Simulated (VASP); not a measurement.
# La (P6/mmm) in VASP: further runs, part 2 of 2

VASP 6.6.1. Earlier steps stand in the parts before.

## (5) Relaxation of cell and atoms, PBE

This run uses another cell than the first one, of 37.33 Å³/atom.

File INCAR:

```
  PREC = Accurate
  ENCUT = 500
  EDIFF = 1E-7
  ISMEAR = -1
  SIGMA = 0.08
  LREAL = False
  LASPH = True
  NELM = 200
  ALGO = Normal
  ISIF = 3
  LWAVE = False
  LCHARG = False
  GGA = PE
  IBRION = 2
  NSW = 60
  EDIFFG = -0.005
  GGA_COMPAT = False
  NELMIN = 4
  LMAXMIX = 6
```

File KPOINTS:

```
Automatic mesh
0
Gamma
  7 7 9
```

File POSCAR:

```
La
1.0
    5.9302107591      0.0000000000      0.0000000000
   -2.9651053795      5.1357131671      0.0000000000
    0.0000000000      0.0000000000      3.6767306706
La
3
Direct
    0.0000000000      0.0000000000      0.0000000000
    0.3333333333      0.6666666667      0.5000000000
    0.6666666667      0.3333333333      0.5000000000
```

Launch:

```sh
> cat potpaw_PBE.64/La/POTCAR > POTCAR
> mpirun -np 1 vasp_std > vasp.out
```

Run time: 5 min. Hardware: 1 thread of Intel Xeon Platinum 8488C (Sapphire Rapids), shared host; peak memory 0.29 GiB.

Results (log left out):

- Free energy: -14.6103 eV
- Relaxed volume: 37.24 Å³/atom
- Relaxed cell: a = 5.958 Å, b = 5.958 Å, c = 3.635 Å, α = 90.00°, β = 90.00°, γ = 120.00°
- Space group after relaxing (to 0.1 Å): P6/mmm (No. 191)
- Energy gained by relaxing: 0.7 meV/atom
- Ionic steps: 5
- Pressure after relaxing: 0.0 GPa
- Band gap on the k mesh: zero (an odd number of electrons rules out a gap without spin polarisation)

Step by step:
| step | energy change (eV) | largest force (eV/Å) | pressure (GPa) | volume (Å³) |
| --- | --- | --- | --- | --- |
| 1 | 0.0000 | 0.0000 | 0.00 | 111.98 |
| 2 | -0.0012 | 0.0000 | -0.02 | 111.96 |
| 3 | -0.0020 | 0.0000 | -0.04 | 111.93 |
| 4 | -0.0020 | 0.0000 | -0.04 | 111.93 |
| 5 | -0.0020 | 0.0000 | 0.01 | 111.73 |

Final structure:
```
La
1.0
     5.95780    0.00000    0.00000
    -2.97890    5.15961    0.00000
     0.00000    0.00000    3.63476
La
3
Direct
  0.00000 0.00000 0.00000
  0.33333 0.66667 0.50000
  0.66667 0.33333 0.50000
```

Levels at points of the mesh, in eV from the Fermi level:
| k point | band 15 | band 16 | band 17 | band 18 | band 19 | band 20 |
| --- | --- | --- | --- | --- | --- | --- |
| (0.00, 0.00, 0.00) | 0.37 | 0.58 | 0.58 | 0.59 | 0.59 | 1.03 |

Caveat: spin-orbit coupling is left out, which moves the levels of the heavy elements.

## (6) Single point, PBE

This run uses another cell than the first one, of 15.99 Å³/atom.

File INCAR:

```
SYSTEM = La
  ALGO = Normal
  EDIFF = 1E-6
  ENCUT = 500
  GGA = PE
  GGA_COMPAT = .FALSE.
  ISIF = 2
  ISMEAR = -1
  LASPH = .TRUE.
  LCHARG = .FALSE.
  LMAXMIX = 6
  LREAL = .FALSE.
  LWAVE = .FALSE.
  NBANDS = 24
  NELM = 200
  PREC = Accurate
  SIGMA = 0.08
```

File KPOINTS:

```
k-points
0
G
  7 7 9
  0 0 0
```

File POSCAR:

```
La
1.0
    4.5349061875      0.0000000000      0.0000000000
   -2.2674530937      3.9273439621      0.0000000000
    0.0000000000      0.0000000000      2.6937669229
La
3
Direct
    0.0000000000      0.0000000000      0.0000000000
    0.3333333333      0.6666666667      0.5000000000
    0.6666666667      0.3333333333      0.5000000000
```

Potentials or basis: VASP PAW PBE potentials, release 64 (La).

Launch:

```sh
> cat potpaw_PBE.64/La/POTCAR > POTCAR
> mpirun -np 1 vasp_std > vasp.out
```

OUTCAR:

```text
SYSTEM = La
   EDIFF = 1E-6
   ENCUT = 500
   GGA = PE
   ISIF = 2
   ISMEAR = -1
   LASPH = .TRUE.
   LREAL = .FALSE.
   NELM = 200
   PREC = Accurate

 ion  position               nearest neighbor table
   1  0.000  0.000  0.000-   2 2.94   3 2.94   2 2.94   3 2.94   2 2.94   2 2.94   3 2.94   3 2.94
                             3 2.94   3 2.94   2 2.94   2 2.94
   2  0.333  0.667  0.500-   3 2.62   3 2.62   3 2.62   1 2.94   1 2.94   1 2.94   1 2.94   1 2.94
                             1 2.94
   3  0.667  0.333  0.500-   2 2.62   2 2.62   2 2.62   1 2.94   1 2.94   1 2.94   1 2.94   1 2.94
                             1 2.94

  LATTYP: Found a hexagonal cell.
[... 846 lines left out ...]
  --------------------------------------------------------------------------------------
  -------------------------------------------------------------------------------------
  Total       34.3849228     34.3849228     34.3825294      0.0000000      0.0000000      0.0000000
  in kB     1148.2894470   1148.2894470   1148.2095192      0.0000000      0.0000000      0.0000000
  external PRESSURE =    1148.2628044 kB  Pullay stress =       0.0000000 kB

 VOLUME and BASIS-vectors are now :
 -----------------------------------------------------------------------------
  energy-cutoff  :      500.00
  volume of cell :       47.98
      direct lattice vectors                 reciprocal lattice vectors
     4.534906187  0.000000000  0.000000000     0.220511728  0.127312506  0.000000000
    -2.267453094  3.927343962  0.000000000     0.000000000  0.254625011  0.000000000
     0.000000000  0.000000000  2.693766923     0.000000000  0.000000000  0.371227366

 POSITION                                       TOTAL-FORCE (eV/Angst)
 -----------------------------------------------------------------------------------
      0.00000      0.00000      0.00000        -0.000000     -0.000000     -0.000000
     -0.00000      2.61823      1.34688        -0.000000      0.000000      0.000000
      2.26745      1.30911      1.34688         0.000000      0.000000     -0.000000
 -----------------------------------------------------------------------------------
    total drift:                                0.000000     -0.000000     -0.000000

  FREE ENERGIE OF THE ION-ELECTRON SYSTEM (eV)
  ---------------------------------------------------
  free  energy   TOTEN  =        -4.8312942664 eV

  energy  without entropy=       -4.7791058278  energy(sigma->0) =       -4.80520005
```

OSZICAR:

```text
N       E                     dE             d eps       ncg     rms          rms(c)
DAV:   1     0.388533637699E+03    0.38853E+03   -0.93827E+03  2016   0.197E+03
DAV:   2     0.512779051317E+02   -0.33726E+03   -0.32877E+03  2968   0.444E+02
DAV:   3     0.196397613286E+00   -0.51082E+02   -0.48700E+02  3664   0.217E+02
DAV:   4    -0.519955826482E+01   -0.53960E+01   -0.50628E+01  3704   0.684E+01
DAV:   5    -0.584603827994E+01   -0.64648E+00   -0.64102E+00  3776   0.250E+01    0.204E+01
DAV:   6    -0.516091646870E+01    0.68512E+00   -0.11868E+00  3712   0.129E+01    0.115E+01
DAV:   7    -0.483774391370E+01    0.32317E+00   -0.45774E-01  3768   0.696E+00    0.172E+00
DAV:   8    -0.482946516897E+01    0.82787E-02   -0.97869E-02  3648   0.337E+00    0.498E-01
DAV:   9    -0.483080116032E+01   -0.13360E-02   -0.14025E-02  3560   0.139E+00    0.124E-01
DAV:  10    -0.483113560910E+01   -0.33445E-03   -0.15205E-03  3792   0.416E-01    0.517E-02
DAV:  11    -0.483128279123E+01   -0.14718E-03   -0.44764E-04  3704   0.189E-01    0.220E-02
DAV:  12    -0.483129323149E+01   -0.10440E-04   -0.49586E-05  3816   0.682E-02    0.142E-02
DAV:  13    -0.483129345920E+01   -0.22770E-06   -0.18214E-05  3576   0.414E-02    0.369E-03
DAV:  14    -0.483129426637E+01   -0.80718E-06   -0.19536E-06  2320   0.218E-02
   1 F= -.48312943E+01 E0= -.48052000E+01  d E =-.521884E-01
```

Run time: 25 s. Hardware: 1 thread of Intel Xeon 6975P-C (Granite Rapids), shared host; peak memory 0.19 GiB.

Results:

```
Free energy            : -4.8313 eV
Pressure               : 114.8 GPa
Band gap on the k mesh : zero (an odd number of electrons rules out a gap without spin polarisation)
```

Caveat: the cell stands under pressure; spin-orbit coupling is left out, which moves the levels of the heavy elements.

## (7) The runs side by side

| task | cell | gap on the mesh (eV) | pressure (GPa) |
| --- | --- | --- | --- |
| relaxation of shape and atoms at fixed volume | relaxed from a = 4.966, b = 4.966, c = 3.030 Å, angles 90.0, 90.0, 120.0°, 3 atoms | none | 32.6 |
| relaxation of shape and atoms at fixed volume | relaxed from a = 5.481, b = 5.481, c = 3.345 Å, angles 90.0, 90.0, 120.0°, 3 atoms | none | 9.1 |
| relaxation of shape and atoms at fixed volume | relaxed from a = 5.706, b = 5.706, c = 3.482 Å, angles 90.0, 90.0, 120.0°, 3 atoms | none | 4.0 |
| relaxation of cell and atoms | relaxed from a = 5.930, b = 5.930, c = 3.677 Å, angles 90.0, 90.0, 120.0°, 3 atoms | none | 0.0 |
| single point | a = 4.535, b = 4.535, c = 2.694 Å, angles 90.0, 90.0, 120.0°, 3 atoms | none | 114.8 |

Alike in all rows: level PBE; potentials or basis VASP PAW PBE potentials, release 64 (La); no spin polarisation; k mesh 7 × 7 × 9; cutoff (eV) 500; smearing fermi-dirac 0.08 eV.

Caveats: spin-orbit coupling is left out, which moves the levels of the heavy elements; the highest band is partly filled, so the run has too few bands (at least some runs); the cell stands under pressure (at least some runs).

Total energies depend on the potentials used, so only differences within one code and one set of settings carry meaning.
